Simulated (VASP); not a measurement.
Consider the following.

```
CELL_PARAMETERS angstrom
     -2.13000     2.13000     2.13000
      2.13000    -2.13000     2.13000
      2.13000     2.13000    -2.13000
ATOMIC_POSITIONS crystal
  Na 0.00000 0.00000 0.00000
```

Method: PBE GGA, VASP's PBE PAW potentials (set 64) (plane waves; VASP). Settings: 400 eV cut-off, 11×11×11 Γ-centred mesh, first-order Methfessel-Paxton smearing of 0.10 eV, potentials Na_pv.

Energy and stress use the plane-wave basis of the starting cell.

Task: The ions, cell shape and volume are relaxed. Give the cell that the relaxation ends in.

Result: 
```
CELL_PARAMETERS angstrom
     -2.07940     2.07940     2.07940
      2.07940    -2.07940     2.07940
      2.07940     2.07940    -2.07940
ATOMIC_POSITIONS crystal
  Na 0.00000 0.00000 0.00000
```
Space group Im-3m (229), at a tolerance of 0.03 Å.

Task: How do energy and volume change from the first to the last step?

Result: The energy (σ→0) changes by -4.1 meV/atom and the volume by -7.0 %, in 3 ionic steps.

```tsv
step	E(σ→0) (eV)	max force (eV/Å)	pressure (GPa)	volume (Å³)
1	-1.3119	0.000	-0.51	38.65
2	-1.3137	0.000	-0.39	37.97
3	-1.3160	0.000	0.04	35.96
```

The compound is Na in the bcc structure. This run relaxes it. Symmetry was kept, so distortions that lower it aren't found.
